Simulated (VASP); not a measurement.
Level of theory: PBEsol GGA, VASP's PBE PAW potentials (set 64) (plane waves; VASP).

VASP ran on this input.

POSCAR:
```
SrSe
1
    0.0000000000     3.1019171538     3.1019171538
    3.1019171538     0.0000000000     3.1019171538
    3.1019171538     3.1019171538     0.0000000000
Sr Se
1 1
Direct
  0.0000000000   0.0000000000   0.0000000000
  0.5000000000   0.5000000000   0.5000000000
```

**INCAR**
```
# general
SYSTEM  = SrSe
PREC    = Accurate
ENCUT   = 530
LREAL   = F
LASPH   = T

# electronic loop
EDIFF   = 1E-7
NELM    = 100
ALGO    = Normal
LMAXMIX = 4

# smearing
ISMEAR  = 0
SIGMA   = 0.05

# functional
GGA     = PS

# ions
IBRION  = 6
NSW     = 1
ISIF    = 3
POTIM   = 0.015
NFREE   = 2

# output
LWAVE   = F
LCHARG  = F
```

### KPOINTS
```
kpoints
0
G
7 7 7
```

POTCAR, in this order: Sr_sv Se (PBE.64 set). Program: vasp_std.

What VASP printed:

### OSZICAR
```
...
DAV:   7    -0.983241947327E+01    0.10794E-05   -0.45392E-06  3936   0.141E-02    0.518E-03
DAV:   8    -0.983241917769E+01    0.29558E-06   -0.32820E-07  2900   0.481E-03    0.126E-03
DAV:   9    -0.983241913779E+01    0.39902E-07   -0.39816E-08  1920   0.172E-03
   8 F= -.98324191E+01 E0= -.98324191E+01  d E =-.593891E-23
       N       E                     dE             d eps       ncg     rms          rms(c)
DAV:   1    -0.984760698992E+01   -0.15188E-01   -0.85157E-01  2592   0.685E+00    0.731E-01
DAV:   2    -0.983737868607E+01    0.10228E-01   -0.83545E-03  2960   0.790E-01    0.423E-01
DAV:   3    -0.983237299630E+01    0.50057E-02   -0.89669E-03  3020   0.879E-01    0.942E-02
DAV:   4    -0.983240664843E+01   -0.33652E-04   -0.25746E-04  2892   0.134E-01    0.590E-02
DAV:   5    -0.983241928858E+01   -0.12640E-04   -0.15075E-05  3216   0.377E-02    0.157E-02
DAV:   6    -0.983241916994E+01    0.11864E-06   -0.86332E-07  3220   0.854E-03    0.197E-03
DAV:   7    -0.983241925789E+01   -0.87952E-07   -0.10658E-07  2240   0.298E-03
   9 F= -.98324193E+01 E0= -.98324193E+01  d E =-.588135E-23
       N       E                     dE             d eps       ncg     rms          rms(c)
DAV:   1    -0.983595801611E+01   -0.35388E-02   -0.79315E-01  2608   0.654E+00    0.486E-01
DAV:   2    -0.983289457579E+01    0.30634E-02   -0.65383E-03  2952   0.677E-01    0.293E-01
DAV:   3    -0.983221442099E+01    0.68015E-03   -0.44640E-03  3044   0.620E-01    0.540E-02
DAV:   4    -0.983232407714E+01   -0.10966E-03   -0.13920E-04  2956   0.986E-02    0.359E-02
DAV:   5    -0.983243467434E+01   -0.11060E-03   -0.20775E-05  3140   0.430E-02    0.508E-03
DAV:   6    -0.983242631448E+01    0.83599E-05   -0.11381E-06  3196   0.846E-03    0.149E-03
DAV:   7    -0.983242101727E+01    0.52972E-05   -0.46736E-08  2232   0.183E-03    0.216E-04
DAV:   8    -0.983241988946E+01    0.11278E-05   -0.76570E-09  1880   0.669E-04    0.160E-04
DAV:   9    -0.983241945210E+01    0.43735E-06   -0.27866E-09  1812   0.336E-04    0.321E-05
DAV:  10    -0.983241928843E+01    0.16367E-06   -0.10937E-09  1688   0.187E-04    0.341E-05
DAV:  11    -0.983241927256E+01    0.15875E-07   -0.52949E-10  1612   0.123E-04
  10 F= -.98324193E+01 E0= -.98324193E+01  d E =-.586437E-23
       N       E                     dE             d eps       ncg     rms          rms(c)
DAV:   1    -0.984751300773E+01   -0.15094E-01   -0.88165E-01  2612   0.700E+00    0.732E-01
DAV:   2    -0.983738210870E+01    0.10131E-01   -0.92379E-03  2996   0.819E-01    0.423E-01
DAV:   3    -0.983237170397E+01    0.50104E-02   -0.89280E-03  3020   0.877E-01    0.946E-02
DAV:   4    -0.983240662158E+01   -0.34918E-04   -0.25176E-04  2888   0.133E-01    0.596E-02
DAV:   5    -0.983241928795E+01   -0.12666E-04   -0.14134E-05  3188   0.373E-02    0.150E-02
DAV:   6    -0.983241916333E+01    0.12462E-06   -0.86758E-07  3276   0.844E-03    0.178E-03
DAV:   7    -0.983241925380E+01   -0.90471E-07   -0.89358E-08  2260   0.274E-03
  11 F= -.98324193E+01 E0= -.98324193E+01  d E =-.493677E-23
       N       E                     dE             d eps       ncg     rms          rms(c)
DAV:   1    -0.984021947814E+01   -0.78003E-02   -0.74743E-01  2656   0.625E+00    0.484E-01
DAV:   2    -0.983557678454E+01    0.46427E-02   -0.67002E-03  3032   0.682E-01    0.293E-01
DAV:   3    -0.983245392934E+01    0.31229E-02   -0.45250E-03  3028   0.632E-01    0.535E-02
DAV:   4    -0.983244112357E+01    0.12806E-04   -0.15738E-04  2940   0.105E-01    0.351E-02
DAV:   5    -0.983241739750E+01    0.23726E-04   -0.21448E-05  3112   0.435E-02    0.500E-03
DAV:   6    -0.983241867466E+01   -0.12772E-05   -0.11206E-06  3140   0.819E-03    0.189E-03
DAV:   7    -0.983241926044E+01   -0.58578E-06   -0.56719E-08  2236   0.208E-03    0.418E-04
DAV:   8    -0.983241923294E+01    0.27500E-07   -0.69814E-09  1824   0.600E-04
  12 F= -.98324192E+01 E0= -.98324192E+01  d E =-.522423E-23
       N       E                     dE             d eps       ncg     rms          rms(c)
DAV:   1    -0.984751205363E+01   -0.15093E-01   -0.91183E-01  2732   0.710E+00    0.731E-01
DAV:   2    -0.983738831904E+01    0.10124E-01   -0.91340E-03  3028   0.813E-01    0.424E-01
DAV:   3    -0.983237225432E+01    0.50161E-02   -0.89384E-03  3000   0.878E-01    0.949E-02
DAV:   4    -0.983240640509E+01   -0.34151E-04   -0.25307E-04  2940   0.133E-01    0.608E-02
DAV:   5    -0.983241924463E+01   -0.12840E-04   -0.14863E-05  3152   0.382E-02    0.159E-02
DAV:   6    -0.983241917156E+01    0.73076E-07   -0.81286E-07  3284   0.826E-03
  13 F= -.98324192E+01 E0= -.98324192E+01  d E =-.446182E-23
       N       E                     dE             d eps       ncg     rms          rms(c)
DAV:   1    -0.983444424897E+01   -0.20250E-02   -0.76369E-01   960   0.704E+00    0.418E-01
DAV:   2    -0.983389152540E+01    0.55272E-03   -0.20256E-02  1244   0.122E+00    0.268E-01
DAV:   3    -0.983298646122E+01    0.90506E-03   -0.16057E-03  1408   0.332E-01    0.917E-02
DAV:   4    -0.983298315280E+01    0.33084E-05   -0.38781E-04  1244   0.183E-01    0.165E-02
DAV:   5    -0.983299928398E+01   -0.16131E-04   -0.17611E-05  1192   0.356E-02    0.663E-03
DAV:   6    -0.983299459822E+01    0.46858E-05   -0.13130E-06  1488   0.756E-03    0.197E-03
DAV:   7    -0.983299299454E+01    0.16037E-05   -0.44444E-08   840   0.220E-03    0.556E-04
DAV:   8    -0.983299235146E+01    0.64309E-06   -0.21340E-08   768   0.125E-03    0.185E-04
DAV:   9    -0.983299217588E+01    0.17558E-06   -0.43800E-09   692   0.565E-04    0.750E-05
DAV:  10    -0.983299204019E+01    0.13569E-06   -0.71182E-10   692   0.231E-04    0.400E-05
DAV:  11    -0.983299199997E+01    0.40215E-07   -0.15911E-10   624   0.903E-05
  14 F= -.98329920E+01 E0= -.98329920E+01  d E =-.368127E-12
       N       E                     dE             d eps       ncg     rms          rms(c)
DAV:   1    -0.983121727320E+01    0.17748E-02   -0.12186E+00   960   0.883E+00    0.505E-01
DAV:   2    -0.983300273015E+01   -0.17855E-02   -0.34373E-02  1156   0.153E+00    0.352E-01
DAV:   3    -0.983299590305E+01    0.68271E-05   -0.18072E-03  1488   0.225E-01    0.166E-01
DAV:   4    -0.983298908529E+01    0.68178E-05   -0.69401E-05  1712   0.642E-02    0.388E-02
DAV:   5    -0.983299203389E+01   -0.29486E-05   -0.95358E-06  1688   0.198E-02    0.910E-03
DAV:   6    -0.983299200592E+01    0.27971E-07   -0.44546E-07  1228   0.546E-03
  15 F= -.98329920E+01 E0= -.98329920E+01  d E =-.368209E-12
       N       E                     dE             d eps       ncg     rms          rms(c)
DAV:   1    -0.983161292426E+01    0.13791E-02   -0.56694E-01   960   0.618E+00    0.236E-01
DAV:   2    -0.983300661987E+01   -0.13937E-02   -0.18348E-02  1072   0.112E+00    0.102E-01
DAV:   3    -0.983299836825E+01    0.82516E-05   -0.49074E-04  1436   0.132E-01    0.525E-02
DAV:   4    -0.983299013521E+01    0.82330E-05   -0.41250E-05  1324   0.485E-02    0.163E-02
DAV:   5    -0.983299161112E+01   -0.14759E-05   -0.10051E-05  1412   0.187E-02    0.492E-03
DAV:   6    -0.983299153579E+01    0.75329E-07   -0.61883E-07  1256   0.617E-03
  16 F= -.98329915E+01 E0= -.98329915E+01  d E =-.367665E-12
       N       E                     dE             d eps       ncg     rms          rms(c)
DAV:   1    -0.983140501858E+01    0.15866E-02   -0.61727E-01  1024   0.379E+00    0.513E-01
DAV:   2    -0.983313047386E+01   -0.17255E-02   -0.20175E-02  1204   0.770E-01    0.251E-01
DAV:   3    -0.983299500732E+01    0.13547E-03   -0.43799E-04  1192   0.132E-01    0.110E-01
DAV:   4    -0.983299226743E+01    0.27399E-05   -0.11853E-04  1200   0.612E-02    0.162E-02
DAV:   5    -0.983299148861E+01    0.77882E-06   -0.16853E-05  1140   0.279E-02    0.711E-03
DAV:   6    -0.983299151166E+01   -0.23045E-07   -0.85369E-07  1224   0.710E-03
  17 F= -.98329915E+01 E0= -.98329915E+01  d E =-.368254E-12
```

File OUTCAR:
```
------------------------ aborting loop because EDIFF is reached ----------------------------------------
  FORCE on cell =-STRESS in cart. coord.  units (eV):
  Direction    XX          YY          ZZ          XY          YZ          ZX
  --------------------------------------------------------------------------------------
  Total        0.0200996      0.0152757      0.0152757     -0.0000000      0.0000000     -0.0000000
  in kB        0.5394815      0.4100079      0.4100079     -0.0000000      0.0000000     -0.0000000
  external PRESSURE =       0.4531658 kB  Pullay stress =       0.0000000 kB
  volume of cell :       59.69
      direct lattice vectors                 reciprocal lattice vectors
     0.000000000  3.101917154  3.101917154    -0.161190636  0.161190636  0.161190636
     3.101917154  0.000000000  3.101917154     0.161190636 -0.161190636  0.161190636
     3.101917154  3.101917154  0.000000000     0.161190636  0.161190636 -0.161190636
 POSITION                                       TOTAL-FORCE (eV/Angst)
 -----------------------------------------------------------------------------------
      0.00000      0.00000      0.00000        -0.042967      0.000000      0.000000
      3.08692      3.10192      3.10192         0.042967      0.000000      0.000000
 -----------------------------------------------------------------------------------
    total drift:                                0.000139      0.000000      0.000000
  FREE ENERGIE OF THE ION-ELECTRON SYSTEM (eV)
  ---------------------------------------------------
  free  energy   TOTEN  =        -9.8329915117 eV

  energy  without entropy=       -9.8329915117  energy(sigma->0) =       -9.83299151

   1 f  =    4.103365 THz    25.782202 2PiTHz  136.873519 cm-1    16.970146 meV
             X         Y         Z           dx          dy          dz
      0.000000  0.000000  0.000000    -0.000000    0.688582   -0.000000
      3.101917  3.101917  3.101917     0.000000   -0.725158    0.000000

   2 f  =    4.103365 THz    25.782202 2PiTHz  136.873519 cm-1    16.970146 meV
             X         Y         Z           dx          dy          dz
      0.000000  0.000000  0.000000     0.688582    0.000000   -0.000000
      3.101917  3.101917  3.101917    -0.725158   -0.000000    0.000000

   3 f  =    4.103365 THz    25.782202 2PiTHz  136.873519 cm-1    16.970146 meV
             X         Y         Z           dx          dy          dz
      0.000000  0.000000  0.000000     0.000000    0.000000   -0.688582
      3.101917  3.101917  3.101917     0.000000    0.000000    0.725158

   4 f/i=    0.000570 THz     0.003582 2PiTHz    0.019014 cm-1     0.002357 meV
             X         Y         Z           dx          dy          dz
      0.000000  0.000000  0.000000    -0.637359    0.305999   -0.161221
      3.101917  3.101917  3.101917    -0.605211    0.290565   -0.153089

   5 f/i=    0.000570 THz     0.003582 2PiTHz    0.019014 cm-1     0.002357 meV
             X         Y         Z           dx          dy          dz
      0.000000  0.000000  0.000000    -0.015614    0.312216    0.654318
      3.101917  3.101917  3.101917    -0.014827    0.296468    0.621315

   6 f/i=    0.000570 THz     0.003582 2PiTHz    0.019014 cm-1     0.002357 meV
             X         Y         Z           dx          dy          dz
      0.000000  0.000000  0.000000    -0.345520   -0.578567    0.267826
      3.101917  3.101917  3.101917    -0.328092   -0.549385    0.254317

 ELASTIC MODULI CONTR FROM IONIC RELAXATION (kBar)
 Direction    XX          YY          ZZ          XY          YZ          ZX
 --------------------------------------------------------------------------------
 XX           0.0000      0.0000      0.0000      0.0000      0.0000      0.0000
 YY           0.0000      0.0000      0.0000      0.0000      0.0000      0.0000
 ZZ           0.0000      0.0000      0.0000      0.0000      0.0000      0.0000
 XY           0.0000      0.0000      0.0000      0.0000      0.0000      0.0000
 YZ           0.0000      0.0000      0.0000      0.0000      0.0000      0.0000
 ZX           0.0000      0.0000      0.0000      0.0000      0.0000      0.0000
 --------------------------------------------------------------------------------

 TOTAL ELASTIC MODULI (kBar)
 Direction    XX          YY          ZZ          XY          YZ          ZX
 --------------------------------------------------------------------------------
 XX        1074.4011    147.4586    147.4586     -0.0000      0.0000      0.0000
 YY         147.4586   1074.4011    147.4586      0.0000      0.0000      0.0000
 ZZ         147.4586    147.4586   1074.4011      0.0000      0.0000      0.0000
 XY          -0.0000      0.0000      0.0000    214.3986      0.0000      0.0000
 YZ           0.0000      0.0000      0.0000      0.0000    214.3986      0.0000
 ZX           0.0000      0.0000      0.0000      0.0000      0.0000    214.3986
 --------------------------------------------------------------------------------
```
(Selected blocks of OUTCAR.)

The compound is SrSe in the rock salt structure. It was relaxed first.
